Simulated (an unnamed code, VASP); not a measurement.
# MoBr3: VASP beside the unnamed code

One calculation is typed for both programs; each brings its own data sets. How far apart do they land? Of the first pair: The structure shown is the start of the unnamed-code relaxation below; VASP solves that cell, so the two are compared at the walk's first step.

Main program and level: unnamed code; plane waves, with VASP 6.6.1 beside it; PBE.

### Step 1. Set-up

The cell holds 8 atoms: 2 Mo and 6 Br. Cell: a = 6.763 Å, b = 6.763 Å, c = 29.859 Å, α = 90.0°, β = 90.0°, γ = 120.0°. Vacuum lies along c. The height across the vacuum is the one that the program set for its solve, not the one typed.

Structure file:

```cif
data_structure
_symmetry_space_group_name_H-M 'P 1'
_symmetry_Int_Tables_number 1
_cell_length_a 6.7625
_cell_length_b 6.7625
_cell_length_c 29.8592
_cell_angle_alpha 90.000
_cell_angle_beta 90.000
_cell_angle_gamma 120.000
_cell_volume 1182.56
loop_
_atom_site_label
_atom_site_type_symbol
_atom_site_fract_x
_atom_site_fract_y
_atom_site_fract_z
_atom_site_occupancy
Mo1 Mo 0.33333 0.66667 0.31866 1
Mo2 Mo 0.66667 0.33333 0.31866 1
Br3 Br 0.36000 0.00000 0.36939 1
Br4 Br 0.00000 0.36000 0.36939 1
Br5 Br 0.64000 0.64000 0.36939 1
Br6 Br 0.64000 0.00000 0.26792 1
Br7 Br 0.00000 0.64000 0.26792 1
Br8 Br 0.36000 0.36000 0.26792 1
```

### Step 2. The unnamed code: relaxation, PBE

The unnamed code runs on its default PAW (the set named soft_2) files.

The two programs are compared at the cell with which this relaxation starts, whose forces are those of its first step.

Input file input.yaml:

```yaml
crystal:
  lattice:
    - [6.7625, 0.0, 0.0]
    - [-3.38125, 5.8564967931, 0.0]
    - [0.0, 0.0, 19.0296]
  atoms:
    - { symbol: Mo, position: [0.3333333333, 0.6666666667, 0.5] }
    - { symbol: Mo, position: [0.6666666667, 0.3333333333, 0.5] }
    - { symbol: Br, position: [0.36, 0.0, 0.5796023038] }
    - { symbol: Br, position: [0.0, 0.36, 0.5796023038] }
    - { symbol: Br, position: [0.64, 0.64, 0.5796023038] }
    - { symbol: Br, position: [0.64, 0.0, 0.4203976962] }
    - { symbol: Br, position: [0.0, 0.64, 0.4203976962] }
    - { symbol: Br, position: [0.36, 0.36, 0.4203976962] }
  periodic: [true, true, false]
kpoints:
  mp_grid: { grid: [6, 6, 1] }
hamiltonian:
  xc: pbe
scf:
  occupations: { method: fermi_dirac, width: 0.02 }
relax:
  f_tol: 0.01
  max_steps: 80
  cell: {}
```

The run is started by

```bash
$ dft run input.yaml --threads 8 --pin off --max-ram 14745MiB --backend cpu --events-out ev --progress --plain --runs-dir out
```

Numbers of over 12 decimals in the logs are rounded to 6 here.

The program printed:

```text
Warning: crystal.periodic: the lattice vector that does not repeat stood 0.000° off the slab's normal, 19.030 Å along it as the deck builds it. The run solves the slab on a vector along the normal, 29.859 Å long, with every atom where it was (on the deck's vector they left 16.00 Å outside them, and the widest stretch free of ions among them is 1.51 Å). A fractional position that the run reports is one of the run's ce [...]
crystal.periodic: the lattice vector that does not repeat stood 0.000° off the slab's normal, 19.030 Å along it as the deck builds it. The run solves the slab on a vector along the normal, 29.859 Å long, with every atom where it was (on the deck's vector they left 16.00 Å outside them, and the widest stretch free of ions among them is 1.51 Å). A fractional position that the run reports is one of the run's cell, which [...]
Engine: dft, aarch64-unknown-linux-gnu
Pseudopotentials: kind: paw
Pseudopotential: Mo, paw, valence charge 14, recommended cutoff 420 eV (normal), Mo.paw
Pseudopotential: Br, paw, valence charge 7, recommended cutoff 420 eV (normal), Br.paw
Functional definition: PBE
  parameter kappa = 0.804
  parameter beta = 0.066725
  exchange = pbe_x(kappa = kappa, mu = beta*pi^2/3)
  correlation = pbe_c(beta = beta)
Crystal: 8 atoms, lattice volume = 1182.560 Å³
Basis set: ecut = 420 eV, 23199 PW (Γ), exchange–correlation on 96×96×400 points (8 copies of the dense FFT grid, shifted against one another)
Bands: 43, of which v1, the nominal top of the filled ones, is band 35 counted from 1 (34 counted from 0)
Symmetry: 12 space group operations
Space group: P-31m (ITA 162), of the structure as read, at distance tolerance 1.1e-4 Å
k-points: 7 of 36
Non-local potential: Mo, projectors of the file, l = 0: 3, l = 1: 2, l = 2: 2, l = 3: 1
Non-local potential: Br, projectors of the file, l = 0: 2, l = 1: 2, l = 2: 2
PAW form: soft (Blöchl's): semilocal exchange-correlation on the pseudo side does not see the compensation charge
PAW one-centre angular grid: Mo, 590 points (default); XC on 64 Gauss nodes
PAW one-centre angular grid: Br, 110 points (default); XC on 64 Gauss nodes
Initial density: superposition of atomic densities (neutral atoms: chi_scale 0, normalization atom), corrected by the library's trained network
Initial wavefunctions: pseudopotential atomic-orbital guess
[...]
Crystal: 8 atoms, lattice volume = 937.420 Å³
Basis set: ecut = 420 eV, 18213 PW (Γ), exchange–correlation on 96×96×400 points (8 copies of the dense FFT grid, shifted against one another)
iter 1 solved again at ethr=2.64e-6 eV; its pass at ethr=3.10e-3 eV (dr2=1.84e-3 eV) is discarded
SCF iter   1: F=—  HF=-26614.518254 eV  |F-HF|=—  |Δ(HF+E_count)|=         —  Δρ=4.55e-4  dr2=1.70e-3  ethr=2.64e-6  ⟨swp⟩=4.6  Hψ=2069  notcnv=0
preconditioner: auto → Resta (q_TF=auto, 1.770 Å⁻¹)  ε∞=2.2  [insulator: Δε(μ)=0.417 eV  Ē_g=8.020 eV  σ=0.020 eV  W_gap=1.00  n_scr=94 (ndim 8)  ℏωp=8.9 eV  f_vac=0.759  D(μ)=0.00/eV (n_scr^D=0)  ε∞_Penn≈2.2  vacuum switching on, ρ_ref=4.7e-3 e/Å³]
SCF iter   2: F=—  HF=-26614.518137 eV  |F-HF|=—  |Δ(HF+E_count)|=   1.17e-4  Δρ=2.56e-4  dr2=9.47e-4  ethr=2.43e-6  ⟨swp⟩=2.4  Hψ=481  notcnv=0
SCF iter   3: F=—  HF=-26614.518053 eV  |F-HF|=—  |Δ(HF+E_count)|=   8.39e-5  Δρ=1.70e-4  dr2=3.34e-4  ethr=1.35e-6  ⟨swp⟩=2.6  Hψ=458  notcnv=0
SCF iter   4: F=—  HF=-26614.517694 eV  |F-HF|=—  |Δ(HF+E_count)|=   3.59e-4  Δρ=6.29e-5  dr2=3.99e-5  ethr=4.77e-7  ⟨swp⟩=2.0  Hψ=440  notcnv=0
SCF iter   5: F=—  HF=-26614.517694 eV  |F-HF|=—  |Δ(HF+E_count)|=   5.33e-7  Δρ=1.07e-5  dr2=8.92e-7  ethr=5.70e-8  ⟨swp⟩=3.4  Hψ=587  notcnv=0
SCF iter   6: F=-26614.517695 eV  HF=-26614.517695 eV  |F-HF|=1.84e-7  |Δ(HF+E_count)|=   7.35e-7  Δρ=3.46e-6  dr2=2.60e-7  ethr=1.14e-9  ⟨swp⟩=6.1  Hψ=1371  notcnv=0
SCF 10 converged in 6 iterations: F = -26614.517695 eV  dr2 = 2.60e-7
relax step  10: F+E_penalty+E_count = -26614.51769501 eV  Δ(F+E_penalty+E_count) = -1.237e-2 eV  max|allowed force component| = 4.250e-3 eV/Å  Δτ_max = 0.0231 Å  P = -0.147 N/m  Ω = 937.420 Å³  energy of the carried Pulay correction = +4.423e-3 eV  fix = [c, alpha, beta]  reactions: c -0.000 N/m  (6 SCF iters, dr2 threshold 8.00e-7 eV, accepted)
[...]
relax step  11: F+E_penalty+E_count = -26614.51834476 eV  Δ(F+E_penalty+E_count) = -6.497e-4 eV  max|allowed force component| = 4.244e-3 eV/Å  Δτ_max = 0.0033 Å  P = -0.008 N/m  Ω = 933.442 Å³  energy of the carried Pulay correction = +4.503e-3 eV  fix = [c, alpha, beta]  reactions: c -0.000 N/m  (6 SCF iters, dr2 threshold 3.19e-8 eV, accepted)
[...]
relax step  12: F+E_penalty+E_count = -26614.51381510 eV  Δ(F+E_penalty+E_count) = +4.530e-3 eV  max|allowed force component| = 3.889e-3 eV/Å  Δτ_max = 0.0000 Å  P = -0.011 N/m  Ω = 933.442 Å³  fix = [c, alpha, beta]  reactions: c -0.000 N/m  stress off target by 1.13e-2 N/m on what of the cell is left free  SCF on the basis re-selected at this cell (its energy is not comparable with the rows above)  (7 SCF iters)
basis re-selected at this cell: Δ(F+E_penalty+E_count) = +4.530e-3 eV, ΔP = -0.003 N/m vs the last step (what re-selecting the basis moved, of the pressure what is left beyond the Pulay correction that the steps carried, after the strain that the cell walked since its last selection, with what the two solves' SCF thresholds leave and, on support functions, any second-order correction that the steps lacked; it is no measure of the basis error at this ecutwfc). The dense FFT grid was sized anew with the basis: this SCF ran on 45×45×200 points, the steps before it on 48×48×200, so part of this shift can come from that change (see relax.cell in the input reference). [rest of the remark cut]
SCF converged after 7 iterations
Free energy (F): -26614.513815 eV
Harris-Foulkes:  -26614.513815 eV  (|F-HF|=1.13e-10)
Internal energy: -26614.513813 eV  (E = F + TS)
E sigma→0 (E₀):  -26614.513814 eV
Entropy (-TS):   -0.000002 eV (-0.000 meV/atom)
Fermi energy:    -4.855374 eV
--- Per-component energies (eV) ---
  E_band       = -1353.203144
  E_kinetic    = 1676.611387
  E_local      = -88062.928169  (includes V_loc(G=0)·N_el)
  E_nonlocal   = 709.790899
  E_hartree    = 42876.711010
  E_xc         = -1948.177163
  E_vxc        = -1072.152700  (∫ρ·V_xc dr)
  E_paw        = -19883.372159  (= ΣΔE_a)
  E_vpaw       = -357.946318  (= ΣTr[D̂ρ^β])
  E_aug_tail   = 0.000099  (compensation charges beyond the density's cutoff)
  E_ewald      = 38016.850283
  E_smearing   = -0.000002  (= −TS)
  E_closure    = 0.000000  (closes the sum)
  Σ components = -26614.513815   (vs F -26614.513815, Δ=0.00e0)
--- Forces (eV/Å), atoms counted from 1 ---
  atom   1  Mo    -0.00000000     0.00000000     0.00000000
  atom   2  Mo     0.00000000    -0.00000000     0.00000000
  atom   3  Br    -0.00219459     0.00000000    -0.00388855
  atom   4  Br     0.00109729    -0.00190057    -0.00388855
  atom   5  Br     0.00109729     0.00190057    -0.00388855
  atom   6  Br     0.00219459     0.00000000     0.00388855
  atom   7  Br    -0.00109729     0.00190057     0.00388855
  atom   8  Br    -0.00109729    -0.00190057     0.00388855
  max |Σ_I F_I| component: 1.65e-17 eV/Å
--- 2D stress c σ (N/m, compression-positive) ---
       -0.011287       0.000000       0.000000
        0.000000      -0.011287       0.000000
        0.000000       0.000000      -0.000000
  P = ½ c Tr σ = -0.0113 N/m
--- Relaxed structure (11 steps of the walk, 10 accepted, 1 SCFs on fresh bases) ---
  F+E_penalty+E_count = -26614.51381510 eV   max|allowed force component| = 3.889e-3 eV/Å   (the final SCF, on the basis selected at the relaxed cell)
  cell:  # Å, volume = 933.4418 Å³
    - [6.008129, 0, 0]
    - [-3.004064, 5.203192, 0]
    - [0, 0, 29.859200]
  atoms:
    - { symbol: Mo, position: [0.333333, 0.666667, 0.318656] }
    - { symbol: Mo, position: [0.666667, 0.333333, 0.318656] }
    - { symbol: Br, position: [0.322442, 1.4868101196672638e-19, 0.371695] }
    - { symbol: Br, position: [2.7755575615628914e-17, 0.322442, 0.371695] }
    - { symbol: Br, position: [0.677558, 0.677558, 0.371695] }
    - { symbol: Br, position: [0.677558, 1.486810119667282e-19, 0.265616] }
    - { symbol: Br, position: [1.1102230246251565e-16, 0.677558, 0.265616] }
    - { symbol: Br, position: [0.322442, 0.322442, 0.265616] }
```

The job ended after 31 s (8 threads of Arm Neoverse V2, shared host; peak memory 2.2 GiB).

### Step 3. VASP: single point, PBE, start cell, pair 1

The same cell, functional, mesh and smearing now go to VASP, with its own data sets.

Lines of VASP's logs that name or quote its potential files are left out.

Input file INCAR:

```
SYSTEM = MoBr3
PREC = Accurate
ENCUT = 400
EDIFF = 1E-06
NELM = 120
ISMEAR = -1
SIGMA = 0.02
LREAL = .FALSE.
ALGO = Normal
GGA = PE
NBANDS = 43
LASPH = .TRUE.
LORBIT = 11
LWAVE = .FALSE.
LCHARG = .FALSE.
ISIF = 2
LDIPOL = .TRUE.
IDIPOL = 3
DIPOL = 0.5 0.5 0.319
LVHAR = .TRUE.
GGA_COMPAT = .FALSE.
EFERMI = MIDGAP
NELMDL = -8
KPAR = 2
```

Input file POSCAR:

```
MoBr3
1.0
    6.7625000000      0.0000000000      0.0000000000
   -3.3812500000      5.8564970000      0.0000000000
    0.0000000000      0.0000000000     29.8592000000
Mo Br
2 6
Direct
    0.3333333049      0.6666666097      0.3186555567
    0.6666666951      0.3333333903      0.3186555567
    0.3600000000      0.0000000000      0.3693869896
    0.0000000068      0.3600000137      0.3693869896
    0.6399999932      0.6399999863      0.3693869896
    0.6400000000      0.0000000000      0.2679241239
    0.9999999932      0.6399999863      0.2679241239
    0.3600000068      0.3600000137      0.2679241239
```

Input file KPOINTS:

```
Automatic mesh
0
Gamma
6 6 1
0 0 0
```

The projector-augmented-wave data sets are Mo_sv and Br (PBE family, release 64).

The run is started by

```bash
$ mpirun -np 2 vasp_std
```

The program printed:

```text
[banner, memory and clock lines left out]
running    2 mpi-ranks, on    1 nodes
 distrk:  each k-point on    1 cores,    2 groups
 distr:  one band on    1 cores,    1 groups

 POSCAR found type information on POSCAR MoBr
 POSCAR found :  2 types and       8 ions
 LDA part: xc-table for (Slater+PW92), standard interpolation
 POSCAR, INCAR and KPOINTS ok, starting setup
 FFT: planning ... GRIDC
 FFT: planning ... GRID_SOFT
 FFT: planning ... GRID
 WAVECAR not read
 entering main loop
       N       E                     dE             d eps       ncg     rms          rms(c)
DAV:   1     0.560634355485E+03    0.56063E+03   -0.24937E+04   794   0.931E+02
DAV:   2     0.682740531565E+02   -0.49236E+03   -0.48423E+03   894   0.219E+02
DAV:   3    -0.324186386874E+02   -0.10069E+03   -0.10041E+03   756   0.897E+01
DAV:   4    -0.360516183242E+02   -0.36330E+01   -0.35952E+01   756   0.200E+01
DAV:   5    -0.361245085376E+02   -0.72890E-01   -0.68820E-01   772   0.244E+00
DAV:   6    -0.361263851469E+02   -0.18766E-02   -0.18307E-02   731   0.364E-01
DAV:   7    -0.361264404387E+02   -0.55292E-04   -0.54724E-04   728   0.549E-02
DAV:   8    -0.361264417873E+02   -0.13487E-05   -0.13462E-05   625   0.921E-03    0.161E+01
DAV:   9    -0.346554062404E+02    0.14710E+01   -0.14305E+01   608   0.158E+01    0.838E+00
DAV:  10    -0.343197730231E+02    0.33563E+00   -0.39912E+00   623   0.101E+01    0.438E+00
DAV:  11    -0.341430671495E+02    0.17671E+00   -0.45281E-01   635   0.332E+00    0.144E+00
DAV:  12    -0.341411625833E+02    0.19046E-02   -0.66571E-02   689   0.989E-01    0.274E-01
DAV:  13    -0.341398441207E+02    0.13185E-02   -0.52556E-03   662   0.376E-01    0.153E-01
DAV:  14    -0.341397628628E+02    0.81258E-04   -0.11473E-03   657   0.160E-01    0.913E-02
[...]
DAV:  20    -0.341403291545E+02   -0.79273E-04   -0.37930E-06   595   0.428E-03    0.328E-03
DAV:  21    -0.341403435504E+02   -0.14396E-04   -0.99640E-08   433   0.123E-03    0.112E-03
DAV:  22    -0.341403908594E+02   -0.47309E-04   -0.17435E-06   498   0.314E-03    0.163E-03
DAV:  23    -0.341403952838E+02   -0.44244E-05   -0.10208E-07   468   0.105E-03    0.605E-04
DAV:  24    -0.341404037957E+02   -0.85120E-05   -0.22883E-07   442   0.134E-03    0.474E-04
DAV:  25    -0.341404052845E+02   -0.14888E-05   -0.58862E-09   361   0.517E-04    0.444E-04
DAV:  26    -0.341404089607E+02   -0.36762E-05   -0.79654E-08   417   0.612E-04    0.314E-04
DAV:  27    -0.341404095798E+02   -0.61911E-06    0.51601E-09   352   0.307E-04
   1 F= -.34140410E+02 E0= -.34135126E+02  d E =-.105667E-01
```

(Continued in part 2 of 2.)

[Lines on the potential files, build, host, timing and source positions are cut from VASP's logs without a mark.]

[Logs are printed without paths, hosts, clocks, repeated set-up lines and the standing remarks that a program may print on its own settings, such as how far it seeks lower states.]

[Hosts, paths, dates, database ids (printed as entryN), source tags and the programs' standing remarks are cut or masked in the printed files.]

[VASP runs that did not converge can be left out without a line of their own.]
